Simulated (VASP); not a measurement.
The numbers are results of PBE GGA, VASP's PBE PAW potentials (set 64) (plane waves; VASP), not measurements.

The input files of a VASP run:

File KPOINTS:
```
Automatic mesh
0
Gamma
4 4 4
0 0 0
```

### POSCAR
```
BN
1
    0.0000000000     1.8075000000     1.8075000000
    1.8075000000     0.0000000000     1.8075000000
    1.8075000000     1.8075000000     0.0000000000
B N
1 1
Direct
  0.0000000000   0.0000000000   0.0000000000
  0.2500000000   0.2500000000   0.2500000000
```

**INCAR**
```
# general
SYSTEM  = BN
PREC    = Normal
ENCUT   = 500   # plane-wave cut-off (eV)
LREAL   = F   # projection in real space or not
LASPH   = T   # aspherical one-centre terms
NBANDS  = 308

# electronic loop
EDIFF   = 1E-8
NELM    = 1   # most electronic steps
ALGO    = Exact

# smearing
ISMEAR  = 0   # Gaussian
SIGMA   = 0.01   # width (eV)

# functional
GGA     = PE

# output
LWAVE   = T
LCHARG  = F

# other
LOPTICS = T
```

POTCAR, in this order: B_GW N_GW_new (PBE.64 set). Program: vasp_std. Read from the step before: WAVECAR.

Output of the run:

### OSZICAR
```
       N       E                     dE             d eps       ncg     rms          rms(c)
DIA:   1    -0.173806305855E+02   -0.17381E+02    0.00000E+00     0   0.000E+00
   1 F= -.17380631E+02 E0= -.17380631E+02  d E =-.212575E-95
 imaginary and real dielectric function
```

OUTCAR:
```


 plasma frequency squared (from intraband transitions) (eV^2)
  --------------------------------------------------------------------------------------
       0.000      -0.000      -0.000
      -0.000       0.000      -0.000
      -0.000       0.000       0.000

 plasma frequency squared (from interband transitions, int dw w eps(2)(w)) (eV^2)
  --------------------------------------------------------------------------------------
     995.783       0.000      -0.000       0.000      -0.000      -0.000
      -0.000      -0.000     995.783       0.000      -0.000      -0.000
      -0.000       0.000      -0.000       0.000     995.783       0.000
```
(Selected blocks of OUTCAR.)

**OUTCAR**
```
 val. band max:        8.7365409417   @ k =   0.0000   0.0000   0.0000

 cond. band min:      13.1711891764   @ k =   0.5000   0.5000   0.0000



 k-point     1 :       0.0000    0.0000    0.0000
  band No.  band energies     occupation
      1     -11.5113      2.00000
      2       8.7362      2.00000
      3       8.7365      2.00000
      4       8.7365      2.00000
      5      17.5264      0.00000
      6      17.5264      0.00000
      7      17.5264      0.00000
      8      19.0803      0.00000
      9      33.4638      0.00000
     10      36.4716      0.00000
     11      36.4716      0.00000
     12      37.0917      0.00000
     13      37.0917      0.00000
     14      37.0917      0.00000
     15      44.3755      0.00000
     16      55.7328      0.00000
     17      55.7330      0.00000
     18      55.7330      0.00000
     19      76.3671      0.00000
     20      76.3671      0.00000
     21      76.3671      0.00000
     22      80.5588      0.00000
     23      80.5588      0.00000
     24      82.9947      0.00000
     25      82.9947      0.00000
     26      82.9948      0.00000
     27      87.7004      0.00000
     28      87.7006      0.00000
     29      87.7006      0.00000
     30      94.5066      0.00000
     31     107.0460      0.00000
     32     107.0460      0.00000
     33     107.0460      0.00000
     34     110.8453      0.00000
     35     110.8453      0.00000
     36     112.6626      0.00000
     37     112.6626      0.00000
     38     112.6626      0.00000
     39     115.1351      0.00000
     40     115.1351      0.00000
     41     116.9633      0.00000
     42     116.9633      0.00000
     43     116.9633      0.00000
     44     117.9481      0.00000
     45     117.9481      0.00000
     46     117.9483      0.00000
     47     118.8097      0.00000
     48     119.1063      0.00000
     49     119.1063      0.00000
     50     119.1063      0.00000
     51     126.6317      0.00000
     52     128.1132      0.00000
...
```

This step starts from the orbitals of the step before and diagonalises the Hamiltonian once, to get many empty bands.

The compound is BN in the zinc blende structure. The cell was not relaxed at this level. The k-mesh is coarse (spacing up to 0.75 per Å, 2π included), so the numbers may not be converged in it.
